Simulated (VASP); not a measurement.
Method: PBEsol GGA, VASP's PBE PAW potentials (set 64) (plane waves; VASP).

VASP input:

File POSCAR:
```
Sb2Te3
1
    4.2763078312    -0.0000000000    -0.0000000000
   -2.1381539157     3.7033909937     0.0000000000
    0.0000000000     0.0000000000    29.7239214929
Sb Te
6 9
Direct
  0.3333330000   0.6666670000   0.0656165165
  0.3333330000   0.6666670000   0.2677174835
  1.0000000000   1.0000000000   0.3989495165
  0.0000000000   0.0000000000   0.6010504835
  0.6666670000   0.3333330000   0.7322825165
  0.6666670000   0.3333330000   0.9343834835
  1.0000000000   0.0000000000   0.0000000000
  0.0000000000   0.0000000000   0.2102007861
  0.6666670000   0.3333330000   0.1231322139
  0.6666670000   0.3333330000   0.3333330000
  0.6666670000   0.3333330000   0.5435337861
  0.3333330000   0.6666670000   0.4564662139
  0.3333330000   0.6666670000   0.6666670000
  0.3333330000   0.6666670000   0.8768677861
  1.0000000000   1.0000000000   0.7897992139
```

### INCAR
```
ALGO = Normal
EDIFF = 1E-6
EDIFFG = -0.02
ENCUT = 480
GGA = PS
IBRION = 2
ISIF = 3
ISMEAR = 0
LASPH = T
LCHARG = F
LMAXMIX = 4
LREAL = Auto
LWAVE = F
NELM = 100
NSW = 60
PREC = Accurate
SIGMA = 0.05
SYSTEM = Sb2Te3
```

### KPOINTS
```
Automatic mesh
0
Gamma
6 6 1
0 0 0
```

POTCAR, in this order: Sb Te (PBE.64 set). Program: vasp_std.

Without a dispersion term in the relaxation, distances and binding between the weakly bound layers, chains or molecules are unreliable, and so is what depends on them. Unless said otherwise, spin-orbit coupling is left out, though it shifts the bands of the heavy elements here.

Question: Predict the energy per atom (σ→0) and band gap (on the k-mesh).

Answer: 
```
Property                           Value
------------------------  --------------
energy per atom (σ→0)     -4.066 eV/atom
band gap (on the k-mesh)         0.14 eV
```

### OSZICAR
```
...
       N       E                     dE             d eps       ncg     rms          rms(c)
DAV:   1    -0.609897401555E+02   -0.88723E-03   -0.21315E-02   754   0.417E-01    0.193E-01
DAV:   2    -0.609893152491E+02    0.42491E-03   -0.10610E-03   756   0.105E-01    0.754E-02
DAV:   3    -0.609891736489E+02    0.14160E-03   -0.14807E-04   846   0.359E-02    0.332E-02
DAV:   4    -0.609891048585E+02    0.68790E-04   -0.82113E-05   760   0.249E-02    0.293E-02
DAV:   5    -0.609890957308E+02    0.91277E-05   -0.12843E-05   796   0.112E-02    0.227E-02
DAV:   6    -0.609890954341E+02    0.29665E-06   -0.16267E-06   436   0.447E-03
   2 F= -.60989095E+02 E0= -.60988978E+02  d E =-.242072E-03
```

The compound is Sb2Te3 in the tetradymite structure. This run relaxes it. Symmetry was kept, so distortions that lower it aren't found. The start is the result of an earlier pass.
